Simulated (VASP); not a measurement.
These are PBE GGA + U (Dudarev) with spin-orbit coupling, VASP's PBE PAW potentials (set 64) (plane waves; VASP) values and carry that method's errors.

Input for VASP

File KPOINTS:
```
Automatic mesh
0
Gamma
13 13 13
0 0 0
```

File POSCAR:
```
CoPdO2
1
    1.4798363347     0.8543843233     6.0805661030
   -1.4798363347     0.8543843233     6.0805661030
    0.0000000000    -1.7087675926     6.0805661002
Co Pd O
1 1 2
Direct
  0.5000000000   0.5000000000   0.5000000000
  0.0000000000   0.0000000000   0.0000000000
  0.8909984057   0.8909984057   0.8909984057
  0.1090015943   0.1090015943   0.1090015943
```

### INCAR
```
LDAUU = 3.32 0 0
GGA = PE   # PBE
ENCUT = 520   # plane-wave cut-off (eV)
LASPH = T
LDAU = T
ISMEAR = -5
ICHARG = 11
LCHARG = F
LDAUJ = 0 0 0
LORBIT = 11   # lm-projected
NELM = 100   # most electronic steps
PREC = Accurate
ISYM = 2
LREAL = F
SYSTEM = CoPdO2
ALGO = Normal   # blocked Davidson
LORBMOM = T
LWAVE = F
GGA_COMPAT = F
LDAUPRINT = 1
EDIFF = 1E-7   # SCF stop (eV)
LMAXMIX = 4
LDAUTYPE = 2   # Dudarev
SAXIS = 0 0 1
LDAUL = 2 -1 -1
LSORBIT = T
NBANDS = 42
```

POTCAR, in this order: Co Pd O (PBE.64 set). Program: vasp_ncl. Read from the step before: CHGCAR. The INCAR's line for the spin-polarised start is left out here.

The run wrote:

**OSZICAR**
```
       N       E                     dE             d eps       ncg     rms          rms(c)
DAV:   1     0.291210471471E+03    0.29121E+03   -0.14944E+04 31172   0.167E+03
DAV:   2     0.106113630537E+02   -0.28060E+03   -0.25967E+03 33898   0.417E+02
DAV:   3    -0.217966108855E+02   -0.32408E+02   -0.30376E+02 34798   0.150E+02
DAV:   4    -0.228736426135E+02   -0.10770E+01   -0.10710E+01 35936   0.298E+01
DAV:   5    -0.228995011843E+02   -0.25859E-01   -0.25842E-01 42576   0.433E+00
DAV:   6    -0.229002496932E+02   -0.74851E-03   -0.74878E-03 38872   0.641E-01
DAV:   7    -0.229002842528E+02   -0.34560E-04   -0.34570E-04 44790   0.120E-01
DAV:   8    -0.229002845438E+02   -0.29099E-06   -0.29131E-06 38958   0.126E-02
DAV:   9    -0.229002845480E+02   -0.41277E-08   -0.40511E-08 24860   0.177E-03
   1 F= -.22900285E+02 E0= -.22900285E+02  d E =0.000000E+00  mag=     0.0000     0.0000     3.2935
```

File OUTCAR:
```



 magnetization (x)

# of ion       s       p       d       tot
------------------------------------------
    1        0.000   0.000   0.000   0.000
    2       -0.000   0.000   0.000  -0.000
    3        0.000   0.000   0.000   0.000
    4        0.000   0.000   0.000   0.000
--------------------------------------------------
tot         -0.000   0.000   0.000  -0.000

 magnetization (y)

# of ion       s       p       d       tot
------------------------------------------
    1        0.000   0.000   0.000   0.000
    2       -0.000   0.000  -0.000  -0.000
    3        0.000   0.000   0.000   0.000
    4        0.000   0.000   0.000   0.000
--------------------------------------------------
tot          0.000   0.000   0.000   0.000

 magnetization (z)

# of ion       s       p       d       tot
------------------------------------------
    1        0.014   0.017   2.886   2.918
    2       -0.005   0.009  -0.133  -0.130
    3        0.014   0.211   0.000   0.225
    4        0.014   0.211   0.000   0.225
--------------------------------------------------
tot          0.036   0.448   2.753   3.237

 orbital moment (x)

 # of ion     p       d       tot
 ----------------------------------------
  1         0.000  -0.000  -0.000
  2         0.000  -0.000  -0.000
  3         0.000   0.000   0.000
  4         0.000   0.000   0.000

 orbital moment (y)

 # of ion     p       d       tot
 ----------------------------------------
  1         0.000   0.000   0.000
  2         0.000   0.000   0.000
  3         0.000   0.000   0.000
  4         0.000   0.000   0.000

 orbital moment (z)

 # of ion     p       d       tot
 ----------------------------------------
  1        -0.000   0.125   0.125
  2        -0.000  -0.022  -0.023
  3        -0.002   0.000  -0.002
  4        -0.002   0.000  -0.002

 Ion:    1  E_soc:     -0.0145268

 Ion:    2  E_soc:     -0.0886688

 Ion:    3  E_soc:     -0.0001026

 Ion:    4  E_soc:     -0.0001026
```
(Selected blocks of OUTCAR.)

**OUTCAR**
```
 val. band max:        6.3517125961   @ k =   0.2308   0.1538   0.1538

 cond. band min:       6.2831299969   @ k =   0.1538  -0.1538  -0.2308



 k-point     1 :       0.0000    0.0000    0.0000
  band No.  band energies     occupation
      1     -13.4525      1.00000
      2     -13.0587      1.00000
      3     -12.0161      1.00000
      4     -11.6057      1.00000
      5      -1.7369      1.00000
      6      -1.3324      1.00000
      7      -1.0426      1.00000
      8      -0.9723      1.00000
      9       0.6054      1.00000
     10       0.6302      1.00000
     11       1.7335      1.00000
     12       1.7363      1.00000
     13       1.8911      1.00000
     14       1.9298      1.00000
     15       2.8671      1.00000
     16       3.0347      1.00000
     17       3.3440      1.00000
     18       3.9014      1.00000
     19       4.0158      1.00000
     20       4.0365      1.00000
     21       4.0520      1.00000
     22       4.1708      1.00000
     23       4.2608      1.00000
     24       4.3387      1.00000
     25       4.3601      1.00000
     26       4.4456      1.00000
     27       4.4787      1.00000
     28       4.5146      1.00000
     29       4.8655      1.00000
     30       5.0549      1.00000
     31       6.5560      0.00000
     32       6.6410      0.00000
     33       7.0037      0.00000
     34       7.0078      0.00000
     35       8.7050      0.00000
     36       8.7241      0.00000
     37       9.1614      0.00000
     38       9.3626      0.00000
     39      12.6163      0.00000
     40      12.8224      0.00000
     41      14.4112      0.00000
     42      14.9266      0.00000

 k-point     2 :       0.0769   -0.0000   -0.0000
  band No.  band energies     occupation
      1     -13.3980      1.00000
      2     -13.0038      1.00000
      3     -12.0157      1.00000
      4     -11.5958      1.00000
      5      -1.6640      1.00000
      6      -1.2623      1.00000
      7      -1.0511      1.00000
...
```

The density is held fixed in this step, so its total energy and stress have no physical meaning. Moments are given in the frame of SAXIS. The run has a spin-polarised start.

The structure comes from a computed database's CoPdO2 entry (R-3m); how it stands against other phases isn't given here. It was relaxed first, which changed the volume by +9 %. The state here is ferromagnetic, with about 2.9 μB on Co. Real PdCoO2 is a nonmagnetic metal with low-spin Co3+, so these moments and bands are those of a higher-spin solution, not of the known ground state. The missing gap as such is expected.
